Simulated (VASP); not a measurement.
Method: MS2 meta-GGA, VASP's PBE PAW potentials (set 64) (plane waves; VASP 6.6.1).

A VASP calculation is set up with these files.

**INCAR**
```
ENCUT = 520   ! plane-wave cut-off (eV)
NELM = 100   ! most electronic steps
ISIF = 3   ! ions, shape and volume
METAGGA = MS2
LCHARG = .False.
PREC = Accurate
LASPH = .True.   ! aspherical one-centre terms
ISMEAR = 0
IBRION = 2   ! conjugate gradients
EDIFFG = -0.01   ! ionic stop
EDIFF = 1E-6
LWAVE = .False.
LMIXTAU = .True.
ALGO = Normal
NSW = 60   ! most ionic steps
LMAXMIX = 6
LREAL = .False.   ! projection in real space or not
SIGMA = 0.05
SYSTEM = HgSe
```

File KPOINTS:
```
Automatic mesh
0
Gamma
7 7 7
0 0 0
```

**POSCAR**
```
HgSe
1
    0.0000000000     3.0400000000     3.0400000000
    3.0400000000     0.0000000000     3.0400000000
    3.0400000000     3.0400000000     0.0000000000
Hg Se
1 1
Direct
  0.0000000000   0.0000000000   0.0000000000
  0.2500000000   0.2500000000   0.2500000000
```

POTCAR, in this order: Hg Se (PBE.64 set). Program: vasp_std.

What VASP printed:

### OSZICAR
```
       N       E                     dE             d eps       ncg     rms          rms(c)
DAV:   1     0.112194431820E+03    0.11219E+03   -0.84641E+03   528   0.121E+03
DAV:   2     0.229876637478E+01   -0.10990E+03   -0.10409E+03   560   0.265E+02
DAV:   3    -0.240744068256E+01   -0.47062E+01   -0.46771E+01   630   0.600E+01
DAV:   4    -0.243069118610E+01   -0.23251E-01   -0.23247E-01   550   0.434E+00
DAV:   5    -0.243079765422E+01   -0.10647E-03   -0.10647E-03   615   0.276E-01    0.186E+01
DAV:   6     0.151096788988E+02    0.17540E+02   -0.23624E+01   520   0.763E+01    0.760E+00
DAV:   7     0.141228418731E+02   -0.98684E+00   -0.87026E-01   525   0.923E+00    0.570E+00
DAV:   8     0.142081550782E+02    0.85313E-01   -0.49817E+00   520   0.329E+01    0.708E+00
DAV:   9     0.143422253911E+02    0.13407E+00   -0.22202E+00   520   0.248E+01    0.140E+00
DAV:  10     0.145627133463E+02    0.22049E+00   -0.33588E-01   520   0.857E+00    0.268E+00
DAV:  11     0.143458137441E+02   -0.21690E+00   -0.17068E-01   520   0.622E+00    0.114E+00
DAV:  12     0.143405155163E+02   -0.52982E-02   -0.40602E-02   530   0.275E+00    0.289E-01
DAV:  13     0.143406676504E+02    0.15213E-03   -0.39316E-03   575   0.698E-01    0.121E-01
DAV:  14     0.143403358722E+02   -0.33178E-03   -0.36595E-04   535   0.195E-01    0.102E-01
DAV:  15     0.143404785591E+02    0.14269E-03   -0.16085E-04   535   0.168E-01    0.492E-02
DAV:  16     0.143406046471E+02    0.12609E-03   -0.22458E-04   540   0.204E-01    0.395E-02
DAV:  17     0.143403731953E+02   -0.23145E-03   -0.10916E-04   520   0.150E-01    0.921E-03
DAV:  18     0.143403564466E+02   -0.16749E-04   -0.59020E-06   575   0.307E-02    0.663E-03
DAV:  19     0.143403566572E+02    0.21063E-06   -0.12256E-07   275   0.438E-03
   1 F= 0.14340357E+02 E0= 0.14340469E+02  d E =0.143404E+02
       N       E                     dE             d eps       ncg     rms          rms(c)
DAV:   1     0.140024783039E+02   -0.33788E+00   -0.86079E+00   540   0.381E+01    0.544E+00
DAV:   2     0.142707884263E+02    0.26831E+00   -0.60700E-01   520   0.123E+01    0.188E+00
DAV:   3     0.143233029168E+02    0.52514E-01   -0.17886E-01   545   0.516E+00    0.227E+00
DAV:   4     0.143482428150E+02    0.24940E-01   -0.79363E-02   520   0.406E+00    0.672E-01
DAV:   5     0.143283893937E+02   -0.19853E-01   -0.55857E-02   520   0.344E+00    0.244E-01
DAV:   6     0.143300037987E+02    0.16144E-02   -0.61144E-03   530   0.111E+00    0.222E-01
DAV:   7     0.143278052882E+02   -0.21985E-02   -0.43027E-03   520   0.985E-01    0.455E-02
DAV:   8     0.143277372018E+02   -0.68086E-04   -0.33659E-04   530   0.287E-01    0.169E-02
DAV:   9     0.143276324713E+02   -0.10473E-03   -0.59214E-05   555   0.929E-02    0.155E-02
DAV:  10     0.143276234251E+02   -0.90462E-05   -0.21995E-05   535   0.626E-02    0.488E-03
DAV:  11     0.143276237870E+02    0.36185E-06   -0.45025E-06   525   0.313E-02
   2 F= 0.14327624E+02 E0= 0.14327736E+02  d E =-.127329E-01
       N       E                     dE             d eps       ncg     rms          rms(c)
DAV:   1     0.142984474408E+02   -0.29176E-01   -0.67146E-01   540   0.105E+01    0.135E+00
DAV:   2     0.143220024619E+02    0.23555E-01   -0.59973E-02   520   0.413E+00    0.465E-01
DAV:   3     0.143254448178E+02    0.34424E-02   -0.13363E-02   540   0.135E+00    0.550E-01
DAV:   4     0.143266134049E+02    0.11686E-02   -0.66900E-03   520   0.123E+00    0.251E-01
DAV:   5     0.143267862753E+02    0.17287E-03   -0.12287E-02   520   0.171E+00    0.289E-01
DAV:   6     0.143257600124E+02   -0.10263E-02   -0.36166E-03   520   0.942E-01    0.345E-02
DAV:   7     0.143256394315E+02   -0.12058E-03   -0.11326E-04   540   0.162E-01    0.123E-02
DAV:   8     0.143256556879E+02    0.16256E-04   -0.14742E-05   550   0.602E-02    0.833E-03
DAV:   9     0.143256389934E+02   -0.16694E-04   -0.52843E-06   550   0.347E-02    0.106E-03
DAV:  10     0.143256405844E+02    0.15910E-05   -0.32764E-07   265   0.724E-03    0.552E-04
DAV:  11     0.143256396704E+02   -0.91395E-06   -0.15677E-07   275   0.592E-03
   3 F= 0.14325640E+02 E0= 0.14325752E+02  d E =-.147170E-01
```

### OUTCAR
```
------------------------ aborting loop because EDIFF is reached ----------------------------------------
  FORCE on cell =-STRESS in cart. coord.  units (eV):
  Direction    XX          YY          ZZ          XY          YZ          ZX
  --------------------------------------------------------------------------------------
  Total        0.0029117      0.0029117      0.0029117      0.0000000      0.0000000      0.0000000
  in kB        0.0798174      0.0798174      0.0798174      0.0000000      0.0000000      0.0000000
  external PRESSURE =       0.0798174 kB  Pullay stress =       0.0000000 kB
  volume of cell :       58.45
      direct lattice vectors                 reciprocal lattice vectors
     0.000000000  3.080183036  3.080183036    -0.162328016  0.162328016  0.162328016
     3.080183036  0.000000000  3.080183036     0.162328016 -0.162328016  0.162328016
     3.080183036  3.080183036  0.000000000     0.162328016  0.162328016 -0.162328016
 POSITION                                       TOTAL-FORCE (eV/Angst)
 -----------------------------------------------------------------------------------
      0.00000      0.00000      0.00000        -0.000000     -0.000000     -0.000000
      1.54009      1.54009      1.54009         0.000000      0.000000      0.000000
 -----------------------------------------------------------------------------------
    total drift:                                0.000004      0.000004      0.000004
  FREE ENERGIE OF THE ION-ELECTRON SYSTEM (eV)
  ---------------------------------------------------
  free  energy   TOTEN  =        14.3256396704 eV

  energy  without entropy=       14.3258645427  energy(sigma->0) =       14.32575211

 reached required accuracy - stopping structural energy minimisation
```
(Selected blocks of OUTCAR.)

### CONTCAR
```
HgSe
   1.00000000000000
     0.0000000000000000    3.0801830361239459    3.0801830361239459
     3.0801830361239459    0.0000000000000000    3.0801830361239459
     3.0801830361239459    3.0801830361239459    0.0000000000000000
  Hg              Se
     1     1
Direct
     0.0000000000000000    0.0000000000000000    0.0000000000000000
     0.2500000000000000    0.2500000000000000    0.2500000000000000
```

Energy and stress use the plane-wave basis of the starting cell.

The compound is HgSe in the zinc blende structure. This run relaxes it. Symmetry was kept, so distortions that lower it aren't found.
